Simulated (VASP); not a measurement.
All values below come from vdW-DF2, VASP's PBE PAW potentials (set 64) (plane waves; VASP).

Input for VASP

KPOINTS:
```
k-points along high-symmetry lines
10
Line-mode
Reciprocal
  0.000000   0.000000   0.000000 ! GAMMA
 -0.000000   0.500000   0.000000 ! M

 -0.000000   0.500000   0.000000 ! M
 -0.333333   0.666667   0.000000 ! K

 -0.333333   0.666667   0.000000 ! K
  0.000000   0.000000   0.000000 ! GAMMA

  0.000000   0.000000   0.000000 ! GAMMA
  0.000000   0.000000   0.500000 ! A

  0.000000   0.000000   0.500000 ! A
 -0.000000   0.500000   0.500000 ! L

 -0.000000   0.500000   0.500000 ! L
 -0.333333   0.666667   0.500000 ! H

 -0.333333   0.666667   0.500000 ! H
  0.000000   0.000000   0.500000 ! A

 -0.000000   0.500000   0.500000 ! L
 -0.000000   0.500000   0.000000 ! M

 -0.333333   0.666667   0.500000 ! H
 -0.333333   0.666667   0.000000 ! K
```

**INCAR**
```
# general
SYSTEM    =  Lu
PREC      =  Accurate
ENCUT     =  520   # plane-wave cut-off (eV)
LREAL     =  .False.   # projection in real space or not
LASPH     =  .True.
ICHARG    =  11   # fixed density

# electronic loop
EDIFF     =  1E-7   # SCF stop (eV)
NELM      =  100   # most electronic steps
ALGO      =  Normal   # blocked Davidson
LMAXMIX   =  6   # l cut-off of mixed one-centre charges

# smearing
ISMEAR    =  0
SIGMA     =  0.05

# functional
GGA       =  ML
LUSE_VDW  =  .True.
AGGAC     =  0.0
ZAB_VDW   =  -1.8867

# output
LWAVE     =  .False.
LCHARG    =  .False.
LORBIT    =  11   # lm-projected
```

File POSCAR:
```
Lu
1
    1.7759157201    -3.0759763478     0.0000000000
    1.7759157201     3.0759763478     0.0000000000
    0.0000000000     0.0000000000     5.5447285743
Lu
2
Direct
  0.3333330000   0.6666670000   0.2500000000
  0.6666670000   0.3333330000   0.7500000000
```

POTCAR, in this order: Lu_3 (PBE.64 set). Program: vasp_std. Read from the step before: CHGCAR.

What VASP printed:

**OUTCAR**
```
 ion  position               nearest neighbor table
   1  0.333  0.667  0.250-   2 3.45   2 3.45   2 3.45   2 3.45   2 3.45   2 3.45
   2  0.667  0.333  0.750-   1 3.45   1 3.45   1 3.45   1 3.45   1 3.45   1 3.45
  LATTYP: Found a hexagonal cell.
 ALAT       =     3.5518315187
 C/A-ratio  =     1.5610899743
 Subroutine PRICEL returns:
 Original cell was already a primitive cell.
 Subroutine GETGRP returns: Found 24 space group operations
The static configuration has the point symmetry D_3d.
 The point group associated with its full space group is D_6h.
The dynamic configuration has the point symmetry D_3d.
 Subroutine INISYM returns: Found 24 space group operations
   k-points           NKPTS =     90   k-points in BZ     NKDIM =     90   number of bands    NBANDS=     13
   number of dos      NEDOS =    301   number of ions     NIONS =      2
   total plane-waves  NPLWV =  32928
   dimension x,y,z NGX =    28 NGY =   28 NGZ =   42
   dimension x,y,z NGXF=    56 NGYF=   56 NGZF=   84
   ions per type =               2
   PREC   = accura    normal or accurate (medium, high low for compatibility)
   ISTART =      0    job   : 0-new  1-cont  2-samecut
   ICHARG =     11    charge: 1-file 2-atom 10-const
   ISPIN  =      1    spin polarized calculation?
   LNONCOLLINEAR =      F non collinear calculations
   LSORBIT =      F    spin-orbit coupling
   INIWAV =      1    electr: 0-lowe 1-rand  2-diag
   ENCUT  =  520.0 eV  38.22 Ry    6.18 a.u.   6.60  6.60 10.31*2*pi/ulx,y,z
   NELM   =    100;   NELMIN=  2; NELMDL= -5     # of ELM steps
   EDIFF  = 0.1E-06   stopping-criterion for ELM
   LREAL  =      F    real-space projection
   NLSPLINE    = F    spline interpolate recip. space projectors
   LMAXMIX     =    6 max onsite mixed and CHGCAR
   VOSKOWN=      0    Vosko Wilk Nusair interpolation
   EDIFFG = 0.1E-05   stopping-criterion for IOM
   NSW    =      0    number of steps for IOM
   NBLOCK =      1;   KBLOCK =      1    inner block; outer block
   IBRION =     -1    ionic relax: 0-MD 1-quasi-New 2-CG
   NFREE  =      0    steps in history (QN), initial steepest desc. (CG)
   ISIF   =      2    stress and relaxation
   ISYM   =      2    0-nonsym 1-usesym 2-fastsym
...
```

OSZICAR:
```
       N       E                     dE             d eps       ncg     rms          rms(c)
DAV:   1     0.521766779134E+02    0.52177E+02   -0.87584E+03  4143   0.148E+03
DAV:   2    -0.336714759070E+00   -0.52513E+02   -0.51106E+02  3999   0.728E+02
DAV:   3    -0.276144462535E+01   -0.24247E+01   -0.23020E+01  4148   0.667E+01
DAV:   4    -0.286030740927E+01   -0.98863E-01   -0.95560E-01  4355   0.102E+01
DAV:   5    -0.286396652839E+01   -0.36591E-02   -0.36329E-02  3952   0.173E+00
DAV:   6    -0.286412257485E+01   -0.15605E-03   -0.15480E-03  4096   0.397E-01
DAV:   7    -0.286413035640E+01   -0.77816E-05   -0.77798E-05  3798   0.739E-02
DAV:   8    -0.286413110939E+01   -0.75299E-06   -0.75299E-06  3189   0.212E-02
DAV:   9    -0.286413117064E+01   -0.61252E-07   -0.61163E-07  2632   0.723E-03
   1 F= -.28641312E+01 E0= -.28621820E+01  d E =-.389829E-02
```

**OUTCAR**
```
 val. band max:        2.8048082003   @ k =   0.0000   0.5000   0.4444

 cond. band min:       2.8284476594   @ k =  -0.2593   0.5185   0.5000



 k-point     1 :       0.0000    0.0000    0.0000
  band No.  band energies     occupation
      1     -24.2995      2.00000
      2     -23.9207      2.00000
      3     -23.9207      2.00000
      4     -23.8441      2.00000
      5     -23.8441      2.00000
      6     -23.8101      2.00000
      7      -3.1779      2.00000
      8       0.3783      2.00000
      9       3.4837      0.00000
     10       4.7997      0.00000
     11       4.8016      0.00000
     12       5.2288      0.00000
     13       5.5583      0.00000

 k-point     2 :       0.0000    0.0556    0.0000
  band No.  band energies     occupation
      1     -24.2951      2.00000
      2     -23.9295      2.00000
      3     -23.9238      2.00000
      4     -23.8535      2.00000
      5     -23.8453      2.00000
      6     -23.8123      2.00000
      7      -3.1062      2.00000
      8       0.4517      2.00000
      9       3.4250      0.00000
     10       4.5892      0.00000
     11       4.8662      0.00000
     12       5.3843      0.00000
     13       5.4387      0.00000

 k-point     3 :       0.0000    0.1111    0.0000
  band No.  band energies     occupation
      1     -24.2820      2.00000
      2     -23.9547      2.00000
      3     -23.9325      2.00000
      4     -23.8801      2.00000
      5     -23.8487      2.00000
      6     -23.8189      2.00000
      7      -2.8944      2.00000
      8       0.6646      2.00000
      9       3.2623      0.00000
     10       4.2072      0.00000
     11       5.0670      0.00000
     12       5.1432      0.00000
     13       5.6279      0.00000

 k-point     4 :       0.0000    0.1667    0.0000
  band No.  band energies     occupation
      1     -24.2611      2.00000
      2     -23.9934      2.00000
      3     -23.9455      2.00000
      4     -23.9202      2.00000
...
```

The density is held fixed in this step, so its total energy and stress have no physical meaning.

The crystal is Lu in the hcp structure. It was relaxed first. It is a metal: bands cross the Fermi level, so the lines "val. band max" and "cond. band min" don't mark a band gap. The potential Lu_3 keeps the filled 4f shell in the core, so no 4f bands appear among the levels.
